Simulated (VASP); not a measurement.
Calculation: PBE GGA, VASP's PBE PAW potentials (set 64) (plane waves; VASP 6.6.1).

Input for VASP

### INCAR
```
GGA = PE   # PBE
ALGO = Normal   # blocked Davidson
NELMIN = 4
EDIFFG = -0.03   # ionic stop
IBRION = 2
NSW = 60
LWAVE = .TRUE.
SYMPREC = 1E-4
SIGMA = 0.05
EDIFF = 1E-5
PREC = Normal
LREAL = .FALSE.
LASPH = .TRUE.
ISIF = 2   # forces and stress, cell fixed
SYSTEM = Ge(100) film of 5 layers, H-ended
ENCUT = 350
LCHARG = .FALSE.
NELM = 100
LMAXMIX = 4   # l cut-off of mixed one-centre charges
ISMEAR = 0   # Gaussian
```

POSCAR:
```
Ge(100) film of 5 layers, H-ended
1.0
  4.0729350000   0.0000000000   0.0000000000
  0.0000000000   4.0729350000   0.0000000000
  0.0000000000   0.0000000000  21.6820000000
Ge H
5 4
direct
  0.0000000000   0.0000000000   0.3671710000
  0.5000000000   0.0000000000   0.4335850000
  0.5000000000   0.5000000000   0.5000000000
  0.0000000000   0.5000000000   0.5664150000
  0.0000000000   0.0000000000   0.6328290000
  0.0000000000   0.2968380000   0.3228480000
  0.0000000000  -0.2968380000   0.3228480000
  0.2968380000   0.0000000000   0.6771520000
 -0.2968380000   0.0000000000   0.6771520000
```

**KPOINTS**
```
Automatic mesh
0
Gamma
8 8 1
0 0 0
```

POTCAR, in this order: Ge H (PBE.64 set). Program: vasp_std.

The resulting files:

File OSZICAR:
```
       N       E                     dE             d eps       ncg     rms          rms(c)
DAV:   1     0.103560524929E+03    0.10356E+03   -0.63763E+03   510   0.736E+02
DAV:   2    -0.242111476862E+02   -0.12777E+03   -0.12558E+03   668   0.147E+02
DAV:   3    -0.356253006802E+02   -0.11414E+02   -0.11373E+02   676   0.555E+01
DAV:   4    -0.358282886096E+02   -0.20299E+00   -0.20283E+00   778   0.827E+00
DAV:   5    -0.358311402340E+02   -0.28516E-02   -0.28512E-02   698   0.825E-01    0.739E+00
DAV:   6    -0.350303304326E+02    0.80081E+00   -0.53174E-01   661   0.480E+00    0.425E+00
DAV:   7    -0.347115757422E+02    0.31875E+00   -0.13271E+00   634   0.658E+00    0.788E-01
DAV:   8    -0.346974116857E+02    0.14164E-01   -0.21234E-01   638   0.301E+00    0.411E-01
DAV:   9    -0.346953284723E+02    0.20832E-02   -0.19466E-02   634   0.919E-01    0.155E-01
DAV:  10    -0.346949673884E+02    0.36108E-03   -0.39986E-03   703   0.375E-01    0.726E-02
DAV:  11    -0.346945167904E+02    0.45060E-03   -0.20428E-03   721   0.255E-01    0.532E-02
DAV:  12    -0.346949701529E+02   -0.45336E-03   -0.29171E-04   534   0.106E-01    0.270E-02
DAV:  13    -0.346955379797E+02   -0.56783E-03   -0.41853E-04   588   0.982E-02    0.215E-02
DAV:  14    -0.346956544572E+02   -0.11648E-03   -0.49484E-05   678   0.452E-02    0.759E-03
DAV:  15    -0.346957660085E+02   -0.11155E-03   -0.63286E-05   633   0.359E-02    0.620E-03
DAV:  16    -0.346958458130E+02   -0.79805E-04   -0.84713E-06   470   0.155E-02    0.263E-03
DAV:  17    -0.346959726795E+02   -0.12687E-03   -0.12849E-05   498   0.128E-02    0.337E-03
DAV:  18    -0.346960125526E+02   -0.39873E-04   -0.29678E-06   532   0.789E-03    0.127E-03
DAV:  19    -0.346960404734E+02   -0.27921E-04   -0.17859E-06   502   0.564E-03    0.951E-04
DAV:  20    -0.346960462287E+02   -0.57553E-05   -0.29034E-07   465   0.222E-03
   1 F= -.34696046E+02 E0= -.34696046E+02  d E =-.346960E+02
       N       E                     dE             d eps       ncg     rms          rms(c)
DAV:   1    -0.346999573468E+02   -0.39169E-02   -0.26153E-01   553   0.308E+00    0.181E-01
DAV:   2    -0.347015751757E+02   -0.16178E-02   -0.19581E-02   698   0.757E-01    0.907E-02
DAV:   3    -0.347015387348E+02    0.36441E-04   -0.31125E-04   786   0.947E-02    0.508E-02
DAV:   4    -0.347015057364E+02    0.32998E-04   -0.86463E-05   677   0.492E-02    0.809E-03
DAV:   5    -0.347015022054E+02    0.35310E-05   -0.75216E-06   518   0.169E-02
   2 F= -.34701502E+02 E0= -.34701502E+02  d E =-.545598E-02
       N       E                     dE             d eps       ncg     rms          rms(c)
DAV:   1    -0.347020864516E+02   -0.58072E-03   -0.16407E-02   546   0.771E-01    0.455E-02
DAV:   2    -0.347021976541E+02   -0.11120E-03   -0.12211E-03   707   0.190E-01    0.227E-02
DAV:   3    -0.347022033788E+02   -0.57247E-05   -0.18661E-05   686   0.235E-02    0.128E-02
DAV:   4    -0.347022119546E+02   -0.85758E-05   -0.57738E-06   504   0.131E-02
   3 F= -.34702212E+02 E0= -.34702212E+02  d E =-.616573E-02
       N       E                     dE             d eps       ncg     rms          rms(c)
DAV:   1    -0.347035666615E+02   -0.13633E-02   -0.26602E-02   512   0.114E+00    0.407E-02
DAV:   2    -0.347035966308E+02   -0.29969E-04   -0.55744E-04   715   0.129E-01    0.202E-02
DAV:   3    -0.347035915125E+02    0.51184E-05   -0.25532E-05   587   0.290E-02    0.800E-03
DAV:   4    -0.347035919348E+02   -0.42235E-06   -0.60242E-06   398   0.139E-02
   4 F= -.34703592E+02 E0= -.34703592E+02  d E =-.137998E-02
       N       E                     dE             d eps       ncg     rms          rms(c)
DAV:   1    -0.347046315707E+02   -0.10401E-02   -0.10888E-01   510   0.230E+00    0.825E-02
DAV:   2    -0.347047539276E+02   -0.12236E-03   -0.23079E-03   709   0.263E-01    0.410E-02
DAV:   3    -0.347047301753E+02    0.23752E-04   -0.10302E-04   685   0.574E-02    0.166E-02
DAV:   4    -0.347047297302E+02    0.44512E-06   -0.22275E-05   592   0.251E-02
   5 F= -.34704730E+02 E0= -.34704730E+02  d E =-.251778E-02
       N       E                     dE             d eps       ncg     rms          rms(c)
DAV:   1    -0.347059895371E+02   -0.12594E-02   -0.46694E-02   512   0.147E+00    0.496E-02
DAV:   2    -0.347060281296E+02   -0.38593E-04   -0.71235E-04   661   0.165E-01    0.280E-02
DAV:   3    -0.347060172787E+02    0.10851E-04   -0.43330E-05   651   0.414E-02    0.986E-03
DAV:   4    -0.347060193099E+02   -0.20313E-05   -0.13555E-05   275   0.217E-02
   6 F= -.34706019E+02 E0= -.34706019E+02  d E =-.128958E-02
       N       E                     dE             d eps       ncg     rms          rms(c)
DAV:   1    -0.347079452417E+02   -0.19280E-02   -0.42122E-01   510   0.442E+00    0.150E-01
DAV:   2    -0.347083069554E+02   -0.36171E-03   -0.65145E-03   669   0.498E-01    0.848E-02
DAV:   3    -0.347082080752E+02    0.98880E-04   -0.38973E-04   658   0.124E-01    0.294E-02
DAV:   4    -0.347082185254E+02   -0.10450E-04   -0.12719E-04   649   0.644E-02    0.923E-03
DAV:   5    -0.347082181775E+02    0.34794E-06   -0.78005E-06   427   0.197E-02
   7 F= -.34708218E+02 E0= -.34708218E+02  d E =-.348845E-02
       N       E                     dE             d eps       ncg     rms          rms(c)
DAV:   1    -0.347083673111E+02   -0.14879E-03   -0.57315E-02   512   0.163E+00    0.551E-02
DAV:   2    -0.347084178683E+02   -0.50557E-04   -0.89860E-04   670   0.185E-01    0.313E-02
DAV:   3    -0.347084041082E+02    0.13760E-04   -0.52547E-05   644   0.461E-02    0.112E-02
DAV:   4    -0.347084054831E+02   -0.13749E-05   -0.17036E-05   310   0.244E-02
   8 F= -.34708405E+02 E0= -.34708405E+02  d E =-.367575E-02
       N       E                     dE             d eps       ncg     rms          rms(c)
DAV:   1    -0.347091917537E+02   -0.78765E-03   -0.55235E-02   512   0.156E+00    0.643E-02
DAV:   2    -0.347093293858E+02   -0.13763E-03   -0.19222E-03   671   0.257E-01    0.417E-02
DAV:   3    -0.347093123564E+02    0.17029E-04   -0.51695E-05   708   0.405E-02    0.207E-02
DAV:   4    -0.347093122604E+02    0.95951E-07   -0.22393E-05   415   0.259E-02
   9 F= -.34709312E+02 E0= -.34709312E+02  d E =-.906777E-03
       N       E                     dE             d eps       ncg     rms          rms(c)
DAV:   1    -0.347095966202E+02   -0.28426E-03   -0.23224E-01   510   0.320E+00    0.131E-01
DAV:   2    -0.347101660373E+02   -0.56942E-03   -0.79937E-03   655   0.525E-01    0.856E-02
DAV:   3    -0.347100922340E+02    0.73803E-04   -0.21707E-04   731   0.828E-02    0.424E-02
DAV:   4    -0.347100895265E+02    0.27075E-05   -0.95178E-05   587   0.522E-02
  10 F= -.34710090E+02 E0= -.34710090E+02  d E =-.168404E-02
       N       E                     dE             d eps       ncg     rms          rms(c)
DAV:   1    -0.347099516625E+02    0.14057E-03   -0.75833E-02   513   0.193E+00    0.807E-02
DAV:   2    -0.347100647622E+02   -0.11310E-03   -0.18859E-03   716   0.242E-01    0.432E-02
DAV:   3    -0.347100442876E+02    0.20475E-04   -0.87374E-05   693   0.482E-02    0.164E-02
DAV:   4    -0.347100464421E+02   -0.21545E-05   -0.18421E-05   572   0.222E-02
  11 F= -.34710046E+02 E0= -.34710046E+02  d E =0.430844E-04
       N       E                     dE             d eps       ncg     rms          rms(c)
DAV:   1    -0.347103231957E+02   -0.27891E-03   -0.19384E-02   511   0.982E-01    0.399E-02
DAV:   2    -0.347103450352E+02   -0.21840E-04   -0.47362E-04   716   0.121E-01    0.211E-02
DAV:   3    -0.347103357574E+02    0.92778E-05   -0.21607E-05   532   0.247E-02    0.785E-03
DAV:   4    -0.347103347994E+02    0.95804E-06   -0.70060E-06   282   0.143E-02
  12 F= -.34710335E+02 E0= -.34710335E+02  d E =-.245273E-03
```

### OUTCAR
```
------------------------ aborting loop because EDIFF is reached ----------------------------------------
  FORCE on cell =-STRESS in cart. coord.  units (eV):
  Direction    XX          YY          ZZ          XY          YZ          ZX
  --------------------------------------------------------------------------------------
  Total        2.0080094      2.0080094     -0.3658008      0.0000000      0.0000000      0.0000000
  in kB        8.9446226      8.9446226     -1.6294498      0.0000000      0.0000000      0.0000000
  external PRESSURE =       5.4199318 kB  Pullay stress =       0.0000000 kB
  volume of cell :      359.68
      direct lattice vectors                 reciprocal lattice vectors
     4.072935000  0.000000000  0.000000000     0.245523192  0.000000000  0.000000000
     0.000000000  4.072935000  0.000000000     0.000000000  0.245523192  0.000000000
     0.000000000  0.000000000 21.682000000     0.000000000  0.000000000  0.046121207
 POSITION                                       TOTAL-FORCE (eV/Angst)
 -----------------------------------------------------------------------------------
      0.00000      0.00000      8.00179         0.000000      0.000000      0.006192
      2.03647      0.00000      9.40572         0.000000     -0.000000      0.008305
      2.03647      2.03647     10.84100         0.000000      0.000000      0.000000
      0.00000      2.03647     12.27628         0.000000     -0.000000     -0.008305
      0.00000      0.00000     13.68021         0.000000      0.000000     -0.006192
      0.00000      1.22686      7.05296         0.000000      0.002398     -0.004146
      0.00000      2.84608      7.05296         0.000000     -0.002398     -0.004146
      1.22686      0.00000     14.62904         0.002398     -0.000000      0.004146
      2.84608      0.00000     14.62904        -0.002398     -0.000000      0.004146
 -----------------------------------------------------------------------------------
    total drift:                               -0.000000     -0.000000      0.000000
  FREE ENERGIE OF THE ION-ELECTRON SYSTEM (eV)
  ---------------------------------------------------
  free  energy   TOTEN  =       -34.7103347994 eV

  energy  without entropy=      -34.7103347994  energy(sigma->0) =      -34.71033480

 reached required accuracy - stopping structural energy minimisation
```
(Selected blocks of OUTCAR.)

CONTCAR:
```
Ge(100) film of 5 layers, H-ended
   1.00000000000000
     4.0729350000000002    0.0000000000000000    0.0000000000000000
     0.0000000000000000    4.0729350000000002    0.0000000000000000
     0.0000000000000000    0.0000000000000000   21.6819999999999986
  Ge              H
     5     4
Direct
     0.0000000000000000    0.0000000000000000    0.3690520634572624
     0.5000000000000000    0.0000000000000000    0.4338031390466465
     0.5000000000000000    0.5000000000000000    0.5000000000000000
     0.0000000000000000    0.5000000000000000    0.5661968609533535
     0.0000000000000000    0.0000000000000000    0.6309479365427376
     0.0000000000000000    0.3012222469363709    0.3252909505199217
     0.0000000000000000    0.6987777530636291    0.3252909505199217
     0.3012222469363709    0.0000000000000000    0.6747090494800780
     0.6987777530636291    0.0000000000000000    0.6747090494800780
```

File OUTCAR:
```
 val. band max:       -2.2888288517   @ k =   0.0000   0.0000   0.0000

 cond. band min:      -0.9590813473   @ k =   0.0000   0.0000   0.0000


 Fermi energy:        -2.0485068236

 k-point     1 :       0.0000    0.0000    0.0000
  band No.  band energies     occupation
      1     -13.5958      2.00000
      2     -12.6383      2.00000
      3     -11.1105      2.00000
      4      -9.0715      2.00000
      5      -6.5222      2.00000
      6      -4.4826      2.00000
      7      -4.4826      2.00000
      8      -3.6391      2.00000
      9      -3.6391      2.00000
     10      -3.5304      2.00000
     11      -2.2888      2.00000
     12      -2.2888      2.00000
     13      -0.9591      0.00000
     14      -0.4536      0.00000
     15      -0.3284      0.00000
     16       0.3787      0.00000
     17       1.9700      0.00000

 k-point     2 :       0.1250    0.0000    0.0000
  band No.  band energies     occupation
      1     -13.4817      2.00000
      2     -12.5456      2.00000
      3     -11.0597      2.00000
      4      -9.0822      2.00000
      5      -6.7343      2.00000
      6      -4.8302      2.00000
      7      -4.6230      2.00000
      8      -4.4092      2.00000
      9      -3.5815      2.00000
     10      -3.2789      2.00000
     11      -3.0746      2.00000
     12      -2.3097      2.00000
     13      -0.4354      0.00000
     14      -0.3063      0.00000
     15       0.5254      0.00000
     16       0.8547      0.00000
     17       1.5969      0.00000

 k-point     3 :       0.2500    0.0000    0.0000
  band No.  band energies     occupation
      1     -13.1497      2.00000
      2     -12.2951      2.00000
      3     -10.9974      2.00000
      4      -9.1001      2.00000
      5      -7.3650      2.00000
      6      -5.7891      2.00000
      7      -5.3514      2.00000
      8      -4.2152      2.00000
      9      -4.1571      2.00000
     10      -3.4199      2.00000
     11      -3.0718      2.00000
...
```

The cell is a thin slab with vacuum, built from Ge (diamond).
